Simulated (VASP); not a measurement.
Level of theory: PBEsol GGA, VASP's PBE PAW potentials (set 64) (plane waves; VASP).

VASP ran on this input.

**KPOINTS**
```
Automatic mesh
0
Gamma
6 6 4
0 0 0
```

INCAR:
```
# general
SYSTEM =SnS2
PREC   =Accurate
ENCUT  =480
LREAL  =.False.
LASPH  =.True.   # aspherical one-centre terms

# electronic loop
EDIFF  =1E-7
NELM   =100
ALGO   =Normal   # blocked Davidson
LMAXMIX=4   # l cut-off of mixed one-centre charges

# smearing
ISMEAR =0   # Gaussian
SIGMA  =0.05   # width (eV)

# functional
GGA    =PS   # PBEsol

# ions
ISIF   =2   # forces and stress, cell fixed

# output
LWAVE  =.False.
LCHARG =.False.
```

File POSCAR:
```
SnS2
1.0
  1.8450497073  -3.1640793221   0.0000000000
  1.8450497073   3.1640793221   0.0000000000
  0.0000000000   0.0000000000   6.0174658960
Sn S
1 2
Cartesian
  0.0000000000   0.0000000000   0.0000000000
  1.8450497073   1.0546952168   1.4739985910
  1.8450497073  -1.0546952168   4.5434673050
```

POTCAR, in this order: Sn_d S (PBE.64 set). Program: vasp_std.

The run wrote:

### OUTCAR
```
 ion  position               nearest neighbor table
   1  0.000  0.000  0.000-   2 2.57   3 2.57   3 2.59   2 2.59   3 2.59   2 2.59
   2  0.333  0.667  0.245-   1 2.57   1 2.59   1 2.59
   3  0.667  0.333  0.755-   1 2.57   1 2.59   1 2.59
  LATTYP: Found a base centered orthorhombic cell.
 ALAT       =     3.6900994146
 B/A-ratio  =     1.7149019398
 C/A-ratio  =     1.6307056315
 Subroutine PRICEL returns:
 Original cell was already a primitive cell.
 Subroutine GETGRP returns: Found  4 space group operations
The static configuration has the point symmetry C_2h.
The dynamic configuration has the point symmetry C_2h.
 Subroutine INISYM returns: Found  4 space group operations
 Subroutine IBZKPT returns following result:
 Found     47 irreducible k-points:

 Following reciprocal coordinates:
            Coordinates               Weight
  0.000000  0.000000  0.000000      1.000000
  0.166667  0.000000  0.000000      4.000000
  0.333333  0.000000  0.000000      4.000000
  0.500000  0.000000  0.000000      2.000000
  0.166667  0.166667  0.000000      2.000000
  0.333333  0.166667  0.000000      4.000000
  0.500000  0.166667  0.000000      4.000000
 -0.333333  0.166667  0.000000      4.000000
 -0.166667  0.166667  0.000000      2.000000
  0.333333  0.333333  0.000000      2.000000
  0.500000  0.333333  0.000000      4.000000
 -0.333333  0.333333  0.000000      2.000000
  0.500000  0.500000  0.000000      1.000000
  0.000000  0.000000  0.250000      2.000000
  0.166667  0.000000  0.250000      4.000000
 -0.166667 -0.000000  0.250000      4.000000
  0.333333  0.000000  0.250000      4.000000
 -0.333333 -0.000000  0.250000      4.000000
  0.500000  0.000000  0.250000      4.000000
  0.166667  0.166667  0.250000      4.000000
  0.333333  0.166667  0.250000      4.000000
...
```

### OSZICAR
```
       N       E                     dE             d eps       ncg     rms          rms(c)
DAV:   1     0.195216460376E+03    0.19522E+03   -0.12181E+04  1615   0.169E+03
DAV:   2     0.611893316400E+01   -0.18910E+03   -0.18491E+03  1792   0.395E+02
DAV:   3    -0.140985100706E+02   -0.20217E+02   -0.19833E+02  2048   0.121E+02
DAV:   4    -0.147044956412E+02   -0.60599E+00   -0.60548E+00  2050   0.223E+01
DAV:   5    -0.147209008635E+02   -0.16405E-01   -0.16404E-01  2560   0.359E+00    0.832E+00
DAV:   6    -0.142976898618E+02    0.42321E+00   -0.10148E+00  2358   0.122E+01    0.583E+00
DAV:   7    -0.142648086828E+02    0.32881E-01   -0.26169E-01  2218   0.394E+00    0.156E+00
DAV:   8    -0.142620332530E+02    0.27754E-02   -0.26256E-02  2015   0.174E+00    0.594E-01
DAV:   9    -0.142620511710E+02   -0.17918E-04   -0.19572E-03  2093   0.370E-01    0.127E-01
DAV:  10    -0.142620517132E+02   -0.54224E-06   -0.24126E-04  2372   0.119E-01    0.707E-02
DAV:  11    -0.142620765527E+02   -0.24839E-04   -0.44124E-05  1877   0.430E-02    0.135E-02
DAV:  12    -0.142620775513E+02   -0.99854E-06   -0.20640E-06  2281   0.113E-02    0.117E-02
DAV:  13    -0.142620787249E+02   -0.11736E-05   -0.21028E-06  1879   0.101E-02    0.225E-03
DAV:  14    -0.142620787256E+02   -0.69258E-09   -0.92357E-08  1822   0.206E-03
   1 F= -.14262079E+02 E0= -.14262079E+02  d E =-.221738E-15
```

### OUTCAR
```
------------------------ aborting loop because EDIFF is reached ----------------------------------------
  FORCE on cell =-STRESS in cart. coord.  units (eV):
  Direction    XX          YY          ZZ          XY          YZ          ZX
  --------------------------------------------------------------------------------------
  Total       -0.6455086     -0.2632542     -0.2575345      0.0000000     -0.0109887      0.0000000
  in kB      -14.7201946     -6.0032547     -5.8728231      0.0000000     -0.2505876      0.0000000
  external PRESSURE =      -8.8654241 kB  Pullay stress =       0.0000000 kB
  volume of cell :       70.26
      direct lattice vectors                 reciprocal lattice vectors
     1.845049707 -3.164079322  0.000000000     0.270995409 -0.158023851  0.000000000
     1.845049707  3.164079322  0.000000000     0.270995409  0.158023851  0.000000000
     0.000000000  0.000000000  6.017465896     0.000000000  0.000000000  0.166182911
  FREE ENERGIE OF THE ION-ELECTRON SYSTEM (eV)
  ---------------------------------------------------
  free  energy   TOTEN  =       -14.2620787256 eV

  energy  without entropy=      -14.2620787256  energy(sigma->0) =      -14.26207873
```
(Selected blocks of OUTCAR.)

### OUTCAR
```
 val. band max:        4.1566846671   @ k =   0.0000   0.0000   0.0000

 cond. band min:       5.5370392919   @ k =   0.5000   0.5000   0.2500


 Fermi energy:         4.4191619743

 k-point     1 :       0.0000    0.0000    0.0000
  band No.  band energies     occupation
      1     -16.5994      2.00000
      2     -16.5945      2.00000
      3     -16.5582      2.00000
      4     -16.5321      2.00000
      5     -16.5293      2.00000
      6      -9.4448      2.00000
      7      -7.4531      2.00000
      8      -1.3292      2.00000
      9       3.5780      2.00000
     10       3.6127      2.00000
     11       3.8720      2.00000
     12       3.9185      2.00000
     13       4.1567      2.00000
     14       6.0070      0.00000
     15       7.7357      0.00000
     16       9.4779      0.00000
     17       9.5921      0.00000

 k-point     2 :       0.1667    0.0000    0.0000
  band No.  band energies     occupation
      1     -16.6149      2.00000
      2     -16.5820      2.00000
      3     -16.5477      2.00000
      4     -16.5380      2.00000
      5     -16.5289      2.00000
      6      -9.1424      2.00000
      7      -7.2539      2.00000
      8      -1.3084      2.00000
      9       1.7541      2.00000
     10       2.8563      2.00000
     11       2.8750      2.00000
     12       4.1098      2.00000
     13       4.1365      2.00000
     14       6.9705      0.00000
     15       8.5693      0.00000
     16       9.5534      0.00000
     17      10.0590      0.00000

 k-point     3 :       0.3333    0.0000    0.0000
  band No.  band energies     occupation
      1     -16.6533      2.00000
      2     -16.5676      2.00000
      3     -16.5591      2.00000
      4     -16.5162      2.00000
      5     -16.5111      2.00000
      6      -8.3186      2.00000
      7      -6.8999      2.00000
      8      -1.9348      2.00000
      9       0.3276      2.00000
     10       1.6152      2.00000
     11       2.0724      2.00000
...
```

Without a dispersion term in the relaxation, distances and binding between the weakly bound layers, chains or molecules are unreliable, and so is what depends on them. Unless said otherwise, spin-orbit coupling is left out, though it shifts the bands of the heavy elements here.

The compound is SnS2 in the 1T layered structure. This cell was strained or had an atom moved on purpose.
